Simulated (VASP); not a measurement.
A run of VASP 6.6.1 is set up as follows.

The input INCAR:

```
PREC = Accurate
ENCUT = 520
EDIFF = 1E-6
ISMEAR = 1
SIGMA = 0.15
LREAL = False
LASPH = True
NELM = 100
ALGO = Normal
ISIF = 2
LWAVE = False
LCHARG = False
GGA = PE
NBANDS = 36
```

The input KPOINTS:

```
Automatic mesh
0
Gamma
  2 4 4
```

POSCAR

```
LiIn2Sn2
1.0
   -6.6737020000      3.2802870000      3.3006450000
    3.3449390000      0.0044360000      3.3123840000
    3.3564010000      3.3264120000     -0.0070260000
Li Sn In
1 2 2
Direct
    0.2454163319      0.8154331581      0.7516275000
    0.0046647301      0.9990216252      0.0098014577
    0.4965551245      0.5070880755      0.5069195390
    0.1268967150      0.3816609528      0.3869401347
    0.6333336084      0.8983988780      0.8587356888
```

Potentials or basis: VASP PAW PBE potentials, release 64 (Li_sv, Sn_d, In_d).

Launch:

```sh
$ cat potpaw_PBE.64/Li_sv/POTCAR potpaw_PBE.64/Sn_d/POTCAR potpaw_PBE.64/In_d/POTCAR > POTCAR
$ mpirun -np 1 vasp_std > vasp.out
```

(1) Estimate the band gap on the k mesh.

(2) What does it give for the largest force?

Results:

(1) none (metal or under the smearing width).

(2) 0.495 eV/Å.

Caveat: the k mesh is coarse (spacing up to 0.41 Å⁻¹), so the values aren't converged.

Cost: the PBE single point behind this (5 atoms in its input) took 1.7 min of wall time on one MPI rank of Intel Xeon Platinum 8259CL (Skylake/Cascade Lake). The host was shared, so the time is rough.
